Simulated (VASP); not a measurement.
Computed with optB88-vdW, VASP's PBE PAW potentials (set 64) (plane waves; VASP 6.6.1).

VASP input:

File KPOINTS:
```
Automatic
0
gamma
  9 9 6
```

### INCAR
```
SYSTEM = P
PREC = Accurate; ENCUT = 520; LREAL = F
LASPH = T
EDIFF = 1E-6; NELM = 100; ALGO = Normal
ISMEAR = 1; SIGMA = 0.1
GGA = BO; LUSE_VDW = T; AGGAC = 0.0
PARAM1 = 0.1833333333; PARAM2 = 0.22
IBRION = 2; NSW = 60; ISIF = 3
EDIFFG = -0.02
LWAVE = F; LCHARG = F
```

### POSCAR
```
P
1
    1.6682672295    -5.3470460932    -0.0000000000
    1.6682672295     5.3470460932     0.0000000000
    0.0000000000     0.0000000000     4.4666880076
P
4
Direct
  0.1009051170   0.8990948830   0.9179697005
  0.3990948830   0.6009051170   0.4179697005
  0.6009051170   0.3990948830   0.5820302995
  0.8990948830   0.1009051170   0.0820302995
```

POTCAR, in this order: P (PBE.64 set). Program: vasp_std.

The run wrote:

**OSZICAR**
```
       N       E                     dE             d eps       ncg     rms          rms(c)
DAV:   1     0.722724684308E+02    0.72272E+02   -0.84048E+03  2800   0.121E+03
DAV:   2    -0.114937213072E+02   -0.83766E+02   -0.81320E+02  3674   0.175E+02
DAV:   3    -0.158817680032E+02   -0.43880E+01   -0.43522E+01  3870   0.438E+01
DAV:   4    -0.159439977023E+02   -0.62230E-01   -0.62174E-01  3566   0.609E+00
DAV:   5    -0.159453889116E+02   -0.13912E-02   -0.13908E-02  3974   0.836E-01    0.848E+00
DAV:   6    -0.158680316483E+02    0.77357E-01   -0.93491E-02  3226   0.180E+00    0.514E+00
DAV:   7    -0.158463716794E+02    0.21660E-01   -0.16458E-01  3466   0.244E+00    0.345E-01
DAV:   8    -0.158455774939E+02    0.79419E-03   -0.10383E-02  3370   0.666E-01    0.904E-02
DAV:   9    -0.158456554454E+02   -0.77952E-04   -0.35560E-04  3872   0.145E-01    0.591E-02
DAV:  10    -0.158456677875E+02   -0.12342E-04   -0.26433E-05  3388   0.341E-02    0.234E-02
DAV:  11    -0.158456782001E+02   -0.10413E-04   -0.15050E-05  3364   0.369E-02    0.226E-03
DAV:  12    -0.158456784175E+02   -0.21738E-06   -0.39990E-07  2216   0.502E-03
   1 F= -.15845678E+02 E0= -.15845640E+02  d E =-.158457E+02
```

**OUTCAR**
```
------------------------ aborting loop because EDIFF is reached ----------------------------------------
  FORCE on cell =-STRESS in cart. coord.  units (eV):
  Direction    XX          YY          ZZ          XY          YZ          ZX
  --------------------------------------------------------------------------------------
  Total        0.0704138     -0.0284422     -0.0130563      0.0000000      0.0000000      0.0000000
  in kB        1.4157071     -0.5718462     -0.2625030      0.0000000      0.0000000      0.0000000
  external PRESSURE =       0.1937860 kB  Pullay stress =       0.0000000 kB
  volume of cell :       79.69
      direct lattice vectors                 reciprocal lattice vectors
     1.668267230 -5.347046093  0.000000000     0.299712175 -0.093509574  0.000000000
     1.668267230  5.347046093  0.000000000     0.299712175  0.093509574  0.000000000
     0.000000000  0.000000000  4.466688008     0.000000000  0.000000000  0.223879527
 POSITION                                       TOTAL-FORCE (eV/Angst)
 -----------------------------------------------------------------------------------
      1.66827      4.26796      4.10028         0.000000      0.015088     -0.003959
      1.66827      1.07909      1.86694         0.000000     -0.015088     -0.003959
      1.66827     -1.07909      2.59975         0.000000      0.015088      0.003959
      1.66827     -4.26796      0.36640         0.000000     -0.015088      0.003959
 -----------------------------------------------------------------------------------
    total drift:                               -0.000000      0.000000     -0.000000
  FREE ENERGIE OF THE ION-ELECTRON SYSTEM (eV)
  ---------------------------------------------------
  free  energy   TOTEN  =       -15.8456784175 eV

  energy  without entropy=      -15.8455641275  energy(sigma->0) =      -15.84564032

 reached required accuracy - stopping structural energy minimisation
```
(Selected blocks of OUTCAR.)

**OUTCAR**
```
 val. band max:        6.0938359573   @ k =  -0.4444   0.4444   0.0000

 cond. band min:       6.1206996660   @ k =  -0.4444   0.4444   0.0000


 Fermi energy:         6.0998202698

 k-point     1 :       0.0000    0.0000    0.0000
  band No.  band energies     occupation
      1      -9.4890      2.00000
      2      -6.6828      2.00000
      3      -3.4997      2.00000
      4      -0.6569      2.00000
      5       1.0881      2.00000
      6       1.3016      2.00000
      7       2.1411      2.00000
      8       3.2208      2.00000
      9       3.5225      2.00000
     10       4.6826      2.00000
     11       6.7465     -0.00000
     12       7.3150     -0.00000
     13       7.9967     -0.00000
     14       8.9462      0.00000

 k-point     2 :       0.1111    0.0000    0.0000
  band No.  band energies     occupation
      1      -9.3401      2.00000
      2      -6.5488      2.00000
      3      -3.5843      2.00000
      4      -0.5180      2.00000
      5       0.7310      2.00000
      6       1.4200      2.00000
      7       1.4689      2.00000
      8       3.0319      2.00000
      9       3.2889      2.00000
     10       4.7774      2.00000
     11       6.9000     -0.00000
     12       8.2768      0.00000
     13       8.3707      0.00000
     14       8.9961      0.00000

 k-point     3 :       0.2222    0.0000    0.0000
  band No.  band energies     occupation
      1      -8.8978      2.00000
      2      -6.1462      2.00000
      3      -3.9854      2.00000
      4      -0.4478      2.00000
      5      -0.1196      2.00000
      6       0.5780      2.00000
      7       1.7481      2.00000
      8       2.7066      2.00000
      9       3.4342      2.00000
     10       4.8036      2.00000
     11       6.9335     -0.00000
     12       7.5314     -0.00000
     13       8.8463      0.00000
     14       9.0351      0.00000

 k-point     4 :       0.3333   -0.0000    0.0000
  band No.  band energies     occupation
...
```

The compound is P in the black structure. It was relaxed first. The start is the result of an earlier pass. The k-mesh misses the zone-boundary point Z, where black phosphorus has its band edges, so the valence band maximum and conduction band minimum printed are only those on the mesh and don't give the crystal's gap.
